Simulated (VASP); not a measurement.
Method: PBEsol GGA, VASP's PBE PAW potentials (set 64) (plane waves; VASP 6.6.1).

The input files of a VASP run:

### INCAR
```
ALGO = Normal
EDIFF = 1E-7
ENCUT = 400
GGA = PS
ISIF = 2
ISMEAR = -5
LASPH = .TRUE.
LCHARG = .TRUE.
LEFG = .TRUE.
LMAXMIX = 4
LORBIT = 11
LREAL = .FALSE.
LWAVE = .FALSE.
NEDOS = 601
NELM = 100
PREC = Accurate
SYSTEM = ZnSnP2
```

### POSCAR
```
ZnSnP2
1
   -2.8103219366     2.8103219366     5.6404771799
    2.8103219366    -2.8103219366     5.6404771799
    2.8103219366     2.8103219366    -5.6404771799
Zn Sn P
2 2 4
Direct
  0.7500000000   0.2500000000   0.5000000000
  0.0000000000   1.0000000000   1.0000000000
  0.2500000000   0.7500000000   0.5000000000
  0.5000000000   0.5000000000   1.0000000000
  0.1010501959   0.1250000000   0.4760501959
  0.6489498041   0.6250000000   0.5239498041
  0.3750000000   0.8989498041   0.0239498041
  0.8750000000   0.3510501959   0.9760501959
```

File KPOINTS:
```
Automatic mesh
0
Gamma
6 6 6
0 0 0
```

POTCAR, in this order: Zn Sn_d P (PBE.64 set). Program: vasp_std.

Output

File OUTCAR:
```
 ion  position               nearest neighbor table
   1  0.750  0.250  0.500-   8 2.36   6 2.36   7 2.36   5 2.36
   2  0.000  0.000  0.000-   5 2.36   6 2.36   7 2.36   8 2.36
   3  0.250  0.750  0.500-   8 2.52   6 2.52   7 2.52   5 2.52
   4  0.500  0.500  0.000-   5 2.52   7 2.52   6 2.52   8 2.52
   5  0.101  0.125  0.476-   2 2.36   1 2.36   4 2.52   3 2.52
   6  0.649  0.625  0.524-   1 2.36   2 2.36   3 2.52   4 2.52
   7  0.375  0.899  0.024-   1 2.36   2 2.36   4 2.52   3 2.52
   8  0.875  0.351  0.976-   1 2.36   2 2.36   3 2.52   4 2.52
  LATTYP: Found a body centered tetragonal cell.
 ALAT       =     5.6206438732
 C/A-ratio  =     2.0070573077
 Subroutine PRICEL returns:
 Original cell was already a primitive cell.
 Subroutine GETGRP returns: Found  8 space group operations
The static configuration has the point symmetry S_4 .
 The point group associated with its full space group is D_2d.
The dynamic configuration has the point symmetry S_4 .
 Subroutine INISYM returns: Found  8 space group operations
 Subroutine IBZKPT returns following result:
 Found     30 irreducible k-points:

 Following reciprocal coordinates:
            Coordinates               Weight
  0.000000  0.000000  0.000000      1.000000
  0.166667 -0.000000  0.000000      8.000000
  0.333333 -0.000000  0.000000      8.000000
  0.500000 -0.000000  0.000000      4.000000
  0.166667  0.166667  0.000000      8.000000
  0.333333  0.166667  0.000000     16.000000
  0.500000  0.166667  0.000000     16.000000
 -0.333333  0.166667 -0.000000     16.000000
 -0.166667  0.166667  0.000000      4.000000
  0.333333  0.333333  0.000000      8.000000
  0.500000  0.333333  0.000000     16.000000
 -0.333333  0.333333  0.000000      4.000000
  0.500000  0.500000  0.000000      2.000000
  0.166667  0.166667  0.166667      8.000000
  0.333333  0.166667  0.166667      8.000000
 -0.166667  0.166667  0.166667      4.000000
  0.333333  0.333333  0.166667      4.000000
 -0.333333  0.333333  0.166667      8.000000
 -0.166667  0.333333  0.166667      8.000000
  0.500000  0.500000  0.166667      4.000000
 -0.333333  0.500000  0.166667     16.000000
 -0.166667  0.500000  0.166667      8.000000
 -0.333333 -0.333333  0.166667      8.000000
 -0.166667 -0.333333  0.166667      8.000000
 -0.166667 -0.166667  0.166667      2.000000
 -0.333333  0.333333  0.333333      4.000000
  0.500000  0.500000  0.333333      4.000000
 -0.333333  0.500000  0.333333      8.000000
 -0.333333 -0.333333  0.333333      2.000000
  0.500000  0.500000  0.500000      1.000000
   k-points           NKPTS =     30   k-points in BZ     NKDIM =     30   number of bands    NBANDS=     43
   number of dos      NEDOS =    601   number of ions     NIONS =      8
   total plane-waves  NPLWV = 110592
   dimension x,y,z NGX =    48 NGY =   48 NGZ =   48
   dimension x,y,z NGXF=    96 NGYF=   96 NGZF=   96
   ions per type =               2   2   4
   PREC   = accura    normal or accurate (medium, high low for compatibility)
   ISTART =      0    job   : 0-new  1-cont  2-samecut
   ICHARG =      2    charge: 1-file 2-atom 10-const
   ISPIN  =      1    spin polarized calculation?
   LNONCOLLINEAR =      F non collinear calculations
   LSORBIT =      F    spin-orbit coupling
   INIWAV =      1    electr: 0-lowe 1-rand  2-diag
   ENCUT  =  400.0 eV  29.40 Ry    5.42 a.u.  11.25 11.25 11.25*2*pi/ulx,y,z
   NELM   =    100;   NELMIN=  2; NELMDL= -5     # of ELM steps
   EDIFF  = 0.1E-06   stopping-criterion for ELM
   LREAL  =      F    real-space projection
   NLSPLINE    = F    spline interpolate recip. space projectors
   LMAXMIX     =    4 max onsite mixed and CHGCAR
   VOSKOWN=      0    Vosko Wilk Nusair interpolation
   EDIFFG = 0.1E-05   stopping-criterion for IOM
...
```

File OSZICAR:
```
       N       E                     dE             d eps       ncg     rms          rms(c)
DAV:   1     0.599722012373E+03    0.59972E+03   -0.28943E+04  2591   0.180E+03
DAV:   2     0.518422684107E+02   -0.54788E+03   -0.53710E+03  2596   0.472E+02
DAV:   3    -0.331674378104E+02   -0.85010E+02   -0.83558E+02  2912   0.174E+02
DAV:   4    -0.375321504115E+02   -0.43647E+01   -0.43442E+01  3157   0.411E+01
DAV:   5    -0.376382225302E+02   -0.10607E+00   -0.10597E+00  3264   0.682E+00    0.105E+01
DAV:   6    -0.361914370142E+02    0.14468E+01   -0.39991E+00  3557   0.379E+01    0.715E+00
DAV:   7    -0.361779578355E+02    0.13479E-01   -0.29857E+00  3125   0.926E+00    0.315E+00
DAV:   8    -0.361550807161E+02    0.22877E-01   -0.11492E-01  3041   0.212E+00    0.153E+00
DAV:   9    -0.361506565716E+02    0.44241E-02   -0.38612E-02  3573   0.134E+00    0.212E-01
DAV:  10    -0.361506412377E+02    0.15334E-04   -0.28163E-03  3095   0.560E-01    0.111E-01
DAV:  11    -0.361507957719E+02   -0.15453E-03   -0.60512E-04  3255   0.238E-01    0.501E-02
DAV:  12    -0.361508226109E+02   -0.26839E-04   -0.15471E-04  3125   0.151E-01    0.120E-02
DAV:  13    -0.361508263470E+02   -0.37361E-05   -0.23444E-05  3351   0.331E-02    0.662E-03
DAV:  14    -0.361508273119E+02   -0.96493E-06   -0.46762E-06  3680   0.123E-02    0.286E-03
DAV:  15    -0.361508269515E+02    0.36044E-06   -0.23314E-06  3330   0.147E-02    0.109E-03
DAV:  16    -0.361508269622E+02   -0.10718E-07   -0.16450E-07  1825   0.385E-03
   1 F= -.36150827E+02 E0= -.36150827E+02  d E =0.000000E+00
```

OUTCAR:
```
------------------------ aborting loop because EDIFF is reached ----------------------------------------
  FORCE on cell =-STRESS in cart. coord.  units (eV):
  Direction    XX          YY          ZZ          XY          YZ          ZX
  --------------------------------------------------------------------------------------
  Total       -0.0011802     -0.0011802     -0.0195183      0.0000000      0.0000000      0.0000000
  in kB       -0.0106115     -0.0106115     -0.1754946      0.0000000      0.0000000      0.0000000
  external PRESSURE =      -0.0655725 kB  Pullay stress =       0.0000000 kB
  volume of cell :      178.19
      direct lattice vectors                 reciprocal lattice vectors
    -2.810321937  2.810321937  5.640477180     0.000000000  0.177915560  0.088644982
     2.810321937 -2.810321937  5.640477180     0.177915560  0.000000000  0.088644982
     2.810321937  2.810321937 -5.640477180     0.177915560  0.177915560  0.000000000
 POSITION                                       TOTAL-FORCE (eV/Angst)
 -----------------------------------------------------------------------------------
     -0.00000      2.81032      2.82024         0.000000      0.000000      0.000000
      0.00000      0.00000      0.00000        -0.000000      0.000000     -0.000000
      2.81032     -0.00000      2.82024         0.000000     -0.000000     -0.000000
      0.00000      0.00000      5.64048        -0.000000      0.000000     -0.000000
      1.40516      1.27055     -1.41012         0.000000     -0.007910     -0.000000
      1.40516      1.53977      4.23036        -0.000000      0.007910     -0.000000
      1.53977     -1.40516      7.05060         0.007910     -0.000000     -0.000000
      1.27055      4.21548      1.41012        -0.007910      0.000000     -0.000000
 -----------------------------------------------------------------------------------
    total drift:                               -0.000007     -0.000007      0.000002
  FREE ENERGIE OF THE ION-ELECTRON SYSTEM (eV)
  ---------------------------------------------------
  free  energy   TOTEN  =       -36.1508269622 eV

  energy  without entropy=      -36.1508269622  energy(sigma->0) =      -36.15082696

 total charge

# of ion       s       p       d       tot
------------------------------------------
    1        0.583   0.558   9.748  10.889
    2        0.583   0.558   9.748  10.889
    3        1.111   1.210  10.052  12.373
    4        1.111   1.210  10.052  12.373
    5        1.036   1.464   0.000   2.501
    6        1.036   1.464   0.000   2.501
    7        1.036   1.464   0.000   2.501
    8        1.036   1.464   0.000   2.501
--------------------------------------------------
tot          7.534   9.393  39.599  56.526
```
(Selected blocks of OUTCAR.)

The structure was generated: ZnSnP2 was put into the chalcopyrite type (I-42d), which need not be its known phase. It was relaxed first.
